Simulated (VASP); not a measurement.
Given:

```
TiBr2
1.0
    3.88138     0.00000     0.00000
   -1.94069     3.36137     0.00000
    0.00000     0.00000     6.42353
Ti Br
1 2
Direct
  0.00000   0.00000   0.00000
  0.33333   0.66667   0.23488
  0.66667   0.33333   0.76512
```

Computed with PBE GGA, VASP's PBE PAW potentials (set 64) (plane waves; VASP). Run with 400 eV cut-off, 7×7×4 Γ-centred mesh, first-order Methfessel-Paxton smearing of 0.10 eV, potentials Ti_sv Br.

The run has a spin-polarised start. Other spin orders were not tried in this run.

**Question.** Estimate the cell moment, energy per atom (σ→0).

**Answer.** 
```yaml
cell_moment: 2.00 μB
energy per atom (σ→0): -4.754 eV/atom
```

**Question.** Give the moment on each site (PAW-sphere projection).

**Answer.** 
| site | moment (μB) |
|---|---|
| Ti1 | 1.58 |
| Br2 | -0.01 |
| Br3 | -0.01 |

Total energies compare only between runs with the same potentials, cut-off and functional.

The structure comes from a computed database's TiBr2 entry (P-3m1); how it stands against other phases isn't given here. The cell was not relaxed at this level.
